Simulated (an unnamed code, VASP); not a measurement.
This is a calculation of Hf2Pd2Se2Br2O3 for VASP 6.6.1.

Contents of INCAR:

```
SYSTEM = Hf2Pd2Se2Br2O3
ALGO     = Fast           ! electronic algorithm
EDIFF    = 1E-7           ! SCF threshold, eV
ENCUT    = 520            ! plane-wave cutoff, eV
GGA      = PE             ! functional
ISIF     = 2              ! what is computed and relaxed
ISMEAR   = -1             ! smearing method
KPAR     = 4            
LASPH    = .True.         ! aspherical terms in the spheres
LCHARG   = .True.         ! write CHGCAR
LORBIT   = 10             ! projections on sites
LREAL    = .False.        ! projectors in reciprocal space
LVHAR    = .True.       
LWAVE    = .False.        ! write WAVECAR
NELM     = 60             ! most SCF steps
PREC     = Accurate       ! precision mode
SIGMA    = 0.05           ! smearing width, eV
```

The input KPOINTS:

```
k-points
0
Gamma
  5 5 4
  0 0 0
```

The input POSCAR:

```
Hf2Pd2Se2Br2O3
1.0
    5.7606900000      0.0049600000     -0.0028600000
   -0.5275000000      5.8466400000      0.0341300000
   -1.4843500000     -0.9264200000      6.6458600000
Hf Pd Se Br O
2 2 2 2 3
Direct
    0.7454000000      0.3960200000      0.3498900000
    0.2876300000      0.4532200000      0.5940100000
    0.9085400000      0.1329400000      0.8484900000
    0.2524900000      0.9032300000      0.3587400000
    0.6346900000      0.4035500000      0.9371600000
    0.6259700000      0.7817400000      0.5302300000
    0.8527300000      0.9908900000      0.1535500000
    0.2252600000      0.8208400000      0.8622300000
    0.9604000000      0.2892500000      0.5902600000
    0.4323300000      0.2452400000      0.4086400000
    0.0745700000      0.5830800000      0.3668200000
```

Potentials or basis: VASP PAW PBE potentials, release 64 (Hf_pv, Pd, Se, Br, O).

Command:

```bash
$ cat potpaw_PBE.64/Hf_pv/POTCAR potpaw_PBE.64/Pd/POTCAR potpaw_PBE.64/Se/POTCAR potpaw_PBE.64/Br/POTCAR potpaw_PBE.64/O/POTCAR > POTCAR
$ mpirun -np 4 vasp_std > vasp.out
```

Problem. Translate it to the unnamed code. Potentials there: unnamed-code PAW.

Solution. As run (the cutoff follows the program's own potentials):

File input.yaml:

```yaml
crystal:
  lattice:
    - [5.76069, 0.00496, -0.00286]
    - [-0.5275, 5.84664, 0.03413]
    - [-1.48435, -0.92642, 6.64586]
  atoms:
    - { symbol: Hf, position: [0.7454, 0.39602, 0.34989] }
    - { symbol: Hf, position: [0.28763, 0.45322, 0.59401] }
    - { symbol: Pd, position: [0.90854, 0.13294, 0.84849] }
    - { symbol: Pd, position: [0.25249, 0.90323, 0.35874] }
    - { symbol: Se, position: [0.63469, 0.40355, 0.93716] }
    - { symbol: Se, position: [0.62597, 0.78174, 0.53023] }
    - { symbol: Br, position: [0.85273, 0.99089, 0.15355] }
    - { symbol: Br, position: [0.22526, 0.82084, 0.86223] }
    - { symbol: O, position: [0.9604, 0.28925, 0.59026] }
    - { symbol: O, position: [0.43233, 0.24524, 0.40864] }
    - { symbol: O, position: [0.07457, 0.58308, 0.36682] }
hamiltonian:
  xc: pbe
  pseudopotentials: { kind: paw }
kpoints:
  mp_grid: { grid: [5, 5, 4] }
scf:
  occupations: { method: fermi_dirac, width: 0.05 }
output:
  forces: true
  stress: true
  eigenvalues: true
  bader: true
  populations: true
```

Potentials or basis: unnamed-code PAW.

Command:

```bash
$ dft run input.yaml --threads 8 --pin off --max-ram 20480MiB --backend cpu --events-out ev --progress --plain --runs-dir out
```

Both were run:

|  | VASP | unnamed code | unnamed code less VASP |
| --- | --- | --- | --- |
| gap on the k mesh at the Fermi level (eV) | 0.20 | 0.22 | +0.016 |
| least direct gap on the mesh (eV) | 0.46 | 0.47 | +0.012 |
| pressure (GPa) | -0.6 | 0.0 | +0.59 |
| largest component of the traceless stress (GPa) | 0.18 | 0.01 | -0.166 |
| rms of the force components (eV/Å) | 0.065 | 0.003 | -0.0615 |

Atom by atom the forces differ by 0.063 eV/Å (rms over components). The two sets of potentials don't hold the same shells in valence.

Caveats: spin-orbit coupling is left out, which moves the levels of the heavy elements; an odd mesh through Γ misses points on the zone boundary, where band edges often lie (VASP); odd divisions of the mesh miss points on the zone boundary, where band edges often lie, so the gap on the mesh can be too wide (unnamed code). As with any semilocal functional, this PBE gap is likely too small.

Time and hardware:

- unnamed code: 29 s of wall time on 8 threads of an Arm Neoverse V2, started by `dft run input.yaml --threads 8 --pin off --max-ram 20480MiB --backend cpu --events-out ev --progress --plain --runs-dir out`.

Each run was timed once on a host shared with other jobs, which can slow it. A time includes anything else that the run computed. The unnamed code was a development build. These times show the scale of the cost.
